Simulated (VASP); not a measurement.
All values below come from PBE GGA, VASP's PBE PAW potentials (set 64) (plane waves; VASP).

VASP input:

File POSCAR:
```
BaSnO3
4.1027120
  0.9999999431   0.0000000000   0.0000000000
  0.0000000000   0.9999999431   0.0000000000
  0.0000000000   0.0000000000   0.9999999431
Ba Sn O
1 1 3
Direct
  0.0000000000   0.0000000000   0.0000000000
  0.5000000000   0.5000000000   0.5000000000
  0.5000000000   0.0000000000   0.5000000000
  0.0000000000   0.5000000000   0.5000000000
  0.5000000000   0.5000000000   0.0000000000
```

### KPOINTS
```
Regular mesh
0
gamma
5 5 5
```

**INCAR**
```
# general
SYSTEM   =  BaSnO3
PREC     =  Accurate
ENCUT    =  520   # plane-wave cut-off (eV)
LREAL    =  .FALSE.
LASPH    =  .TRUE.   # aspherical one-centre terms

# electronic loop
EDIFF    =  1E-7   # SCF stop (eV)
NELM     =  100   # most electronic steps
ALGO     =  Normal
LMAXMIX  =  4   # l cut-off of mixed one-centre charges

# smearing
ISMEAR   =  0
SIGMA    =  0.05

# functional
GGA      =  PE   # PBE

# ions
ISIF     =  2   # forces and stress, cell fixed

# output
LWAVE    =  .FALSE.
LCHARG   =  .FALSE.
```

POTCAR, in this order: Ba_sv Sn_d O (PBE.64 set). Program: vasp_std.

What will the output report for the number of irreducible k-points (NKPTS), largest plane-wave count, number of space-group operations, FFT grid (NGX, NGY, NGZ)?

```
Property                                      Result
--------------------------------------  ------------
number of irreducible k-points (NKPTS)            10
largest plane-wave count                        1876
number of space-group operations                  48
FFT grid (NGX, NGY, NGZ)                32 × 32 × 32
```

The compound is BaSnO3 in the cubic perovskite structure. This cell is one point of a volume scan, at 0.94 of the reference volume.
